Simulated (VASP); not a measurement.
Level of theory: PBE GGA with D3 dispersion (Becke-Johnson damping), VASP's PBE PAW potentials (set 64) (plane waves; VASP).

The input files of a VASP run:

### POSCAR
```
MgSe
1.0
  0.0000000000   2.7103572224   2.7103572224
  2.7103572224   0.0000000000   2.7103572224
  2.7103572224   2.7103572224   0.0000000000
Mg Se
1 1
Cartesian
  0.0000000000   0.0000000000   0.0000000000
  2.7103572224   2.7103572224   2.7103572224
```

INCAR:
```
SYSTEM = MgSe
PREC = Accurate
ENCUT = 520
EDIFF = 1E-6
NELM = 100
ALGO = Normal
LREAL = .FALSE.
LASPH = .TRUE.
ISMEAR = 0
SIGMA = 0.05
GGA = PE
IVDW = 12
LMAXMIX = 4
LWAVE = .FALSE.
LCHARG = .FALSE.
IBRION = 2
ISIF = 3
NSW = 60
EDIFFG = -0.01
```

File KPOINTS:
```
Regular mesh
0
G
 8 8 8
0 0 0
```

POTCAR, in this order: Mg Se (PBE.64 set). Program: vasp_std.

Output of the run:

**OSZICAR**
```
       N       E                     dE             d eps       ncg     rms          rms(c)
DAV:   1     0.249123493801E+02    0.24912E+02   -0.36369E+03   464   0.807E+02
DAV:   2    -0.677758276432E+01   -0.31690E+02   -0.30934E+02   608   0.106E+02
DAV:   3    -0.776285271814E+01   -0.98527E+00   -0.98527E+00   552   0.251E+01
DAV:   4    -0.776615096596E+01   -0.32982E-02   -0.32982E-02   720   0.164E+00
DAV:   5    -0.776615906896E+01   -0.81030E-05   -0.81030E-05   576   0.550E-02    0.301E+00
DAV:   6    -0.751544054286E+01    0.25072E+00   -0.51915E-01   504   0.342E+00    0.194E+00
DAV:   7    -0.747326123757E+01    0.42179E-01   -0.22678E-01   592   0.241E+00    0.947E-01
DAV:   8    -0.747299170916E+01    0.26953E-03   -0.86529E-03   536   0.688E-01    0.201E-01
DAV:   9    -0.747296591061E+01    0.25799E-04   -0.10632E-04   632   0.813E-02    0.118E-01
DAV:  10    -0.747298664264E+01   -0.20732E-04   -0.14005E-04   608   0.687E-02    0.272E-02
DAV:  11    -0.747298161073E+01    0.50319E-05   -0.20939E-05   528   0.227E-02    0.991E-03
DAV:  12    -0.747298171100E+01   -0.10027E-06   -0.20517E-06   400   0.846E-03
   1 F= -.82321935E+01 E0= -.82321935E+01  d E =-.823219E+01
```

File OUTCAR:
```
------------------------ aborting loop because EDIFF is reached ----------------------------------------
 Edisp (eV)   -0.75921
  FORCE on cell =-STRESS in cart. coord.  units (eV):
  Direction    XX          YY          ZZ          XY          YZ          ZX
  --------------------------------------------------------------------------------------
  Total       0.00161     0.00161     0.00161     0.00000     0.00000    -0.00000
  in kB       0.06461     0.06461     0.06461     0.00000     0.00000    -0.00000
  external pressure =        0.06 kB  Pullay stress =        0.00 kB
  volume of cell :       39.82
      direct lattice vectors                 reciprocal lattice vectors
     0.000000000  2.710357222  2.710357222    -0.184477528  0.184477528  0.184477528
     2.710357222  0.000000000  2.710357222     0.184477528 -0.184477528  0.184477528
     2.710357222  2.710357222  0.000000000     0.184477528  0.184477528 -0.184477528
 POSITION                                       TOTAL-FORCE (eV/Angst)
 -----------------------------------------------------------------------------------
      0.00000      0.00000      0.00000        -0.000000     -0.000000     -0.000000
      2.71036      2.71036      2.71036         0.000000      0.000000      0.000000
 -----------------------------------------------------------------------------------
    total drift:                               -0.000000     -0.000000      0.000000
  FREE ENERGIE OF THE ION-ELECTRON SYSTEM (eV)
  ---------------------------------------------------
  free  energy   TOTEN  =        -8.2321934879 eV

  energy  without entropy=       -8.2321934878  energy(sigma->0) =       -8.23219349

 reached required accuracy - stopping structural energy minimisation
```
(Selected blocks of OUTCAR.)

The compound is MgSe in the rock salt structure. It was relaxed first. The start is the result of an earlier pass.
